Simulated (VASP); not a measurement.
These are r2SCAN meta-GGA, VASP's PBE PAW potentials (set 64) (plane waves; VASP) values and carry that method's errors.

VASP ran on this input.

**POSCAR**
```
ScCo
1.0
  3.1422600000   0.0000000000   0.0000000000
  0.0000000000   3.1422600000   0.0000000000
  0.0000000000   0.0000000000   3.1422600000
Sc Co
1 1
Cart
  1.5711300000   1.5711300000   1.5711300000
  0.0000000000   0.0000000000   0.0000000000
```

### KPOINTS
```
kpoints
0
gamma
10 10 10
0 0 0
```

INCAR:
```
# general
SYSTEM =ScCo
PREC   =Accurate
ENCUT  =400   # plane-wave cut-off (eV)
LREAL  =.FALSE.
LASPH  =.TRUE.

# electronic loop
EDIFF  =1E-6
NELM   =100   # most electronic steps
ALGO   =Normal   # blocked Davidson
LMAXMIX=4
LMIXTAU=.TRUE.

# smearing
ISMEAR =1
SIGMA  =0.1   # width (eV)

# functional
METAGGA=R2SCAN

# spin
ISPIN  =2

# ions
IBRION =2
NSW    =60
ISIF   =3   # ions, shape and volume
EDIFFG =-0.01   # ionic stop

# output
LWAVE  =.FALSE.
LCHARG =.FALSE.
LORBIT =10
```

POTCAR, in this order: Sc_sv Co (PBE.64 set). Program: vasp_std. The INCAR's line for the spin-polarised start is left out here.

Output of the run:

File OSZICAR:
```
       N       E                     dE             d eps       ncg     rms          rms(c)
DAV:   1     0.174315106038E+03    0.17432E+03   -0.84881E+03  3192   0.135E+03
DAV:   2    -0.231030795513E+02   -0.19742E+03   -0.19391E+03  3480   0.501E+02
DAV:   3    -0.306695486704E+02   -0.75665E+01   -0.74172E+01  4772   0.115E+02
DAV:   4    -0.308430418701E+02   -0.17349E+00   -0.17319E+00  4028   0.148E+01
DAV:   5    -0.308496299930E+02   -0.65881E-02   -0.65865E-02  4912   0.275E+00    0.157E+01
DAV:   6    -0.319292953874E+02   -0.10797E+01   -0.57712E+01  3250   0.111E+02    0.230E+01
DAV:   7    -0.251285317591E+02    0.68008E+01   -0.19108E+01  3854   0.607E+01    0.304E+00
DAV:   8    -0.253223114527E+02   -0.19378E+00   -0.39006E+00  5406   0.179E+01    0.534E+00
DAV:   9    -0.251242198410E+02    0.19809E+00   -0.11251E+00  5414   0.130E+01    0.162E+00
DAV:  10    -0.251674935712E+02   -0.43274E-01   -0.14017E-01  3846   0.468E+00    0.121E+00
DAV:  11    -0.251906628257E+02   -0.23169E-01   -0.14083E-01  4782   0.325E+00    0.716E-01
DAV:  12    -0.252091015383E+02   -0.18439E-01   -0.12569E-01  4936   0.290E+00    0.496E-01
DAV:  13    -0.252121279674E+02   -0.30264E-02   -0.27418E-02  4486   0.152E+00    0.214E-01
DAV:  14    -0.252122381718E+02   -0.11020E-03   -0.46316E-03  4808   0.654E-01    0.721E-02
DAV:  15    -0.252123191051E+02   -0.80933E-04   -0.28462E-04  3560   0.198E-01    0.327E-02
DAV:  16    -0.252123217620E+02   -0.26569E-05   -0.55373E-05  4814   0.622E-02    0.153E-02
DAV:  17    -0.252123263729E+02   -0.46108E-05   -0.39536E-05  4932   0.498E-02    0.806E-03
DAV:  18    -0.252123273613E+02   -0.98841E-06   -0.24740E-06  2672   0.170E-02
   1 F= -.25212327E+02 E0= -.25212267E+02  d E =-.252123E+02  mag=     0.2210
```

OUTCAR:
```
------------------------ aborting loop because EDIFF is reached ----------------------------------------
  FORCE on cell =-STRESS in cart. coord.  units (eV):
  Direction    XX          YY          ZZ          XY          YZ          ZX
  --------------------------------------------------------------------------------------
  Total        0.0045923      0.0045923      0.0045923     -0.0000000     -0.0000000     -0.0000000
  in kB        0.2371465      0.2371465      0.2371465     -0.0000000     -0.0000000     -0.0000000
  external PRESSURE =       0.2371465 kB  Pullay stress =       0.0000000 kB
  volume of cell :       31.03
      direct lattice vectors                 reciprocal lattice vectors
     3.142260000  0.000000000  0.000000000     0.318242284  0.000000000  0.000000000
     0.000000000  3.142260000  0.000000000     0.000000000  0.318242284  0.000000000
     0.000000000  0.000000000  3.142260000     0.000000000  0.000000000  0.318242284
 POSITION                                       TOTAL-FORCE (eV/Angst)
 -----------------------------------------------------------------------------------
      1.57113      1.57113      1.57113         0.000000      0.000000      0.000000
      0.00000      0.00000      0.00000         0.000000      0.000000      0.000000
 -----------------------------------------------------------------------------------
    total drift:                                0.000000      0.000000      0.000000
  FREE ENERGIE OF THE ION-ELECTRON SYSTEM (eV)
  ---------------------------------------------------
  free  energy   TOTEN  =       -25.2123273613 eV

  energy  without entropy=      -25.2121475174  energy(sigma->0) =      -25.21226741

 total charge

# of ion       s       p       d       tot
------------------------------------------
    1        2.261   6.187   1.095   9.542
    2        0.536   0.347   7.329   8.213
--------------------------------------------------
tot          2.797   6.534   8.424  17.755

 magnetization (x)

# of ion       s       p       d       tot
------------------------------------------
    1       -0.030  -0.068  -0.388  -0.486
    2        0.034  -0.121   1.177   1.090
--------------------------------------------------
tot          0.004  -0.189   0.789   0.604

 reached required accuracy - stopping structural energy minimisation
```
(Selected blocks of OUTCAR.)

The run has a spin-polarised start.

The structure comes from a computed database's ScCo entry (Pm-3m); how it stands against other phases isn't given here. The relaxation at this level met its stopping criterion at the first step, so the cell stayed as it was given.
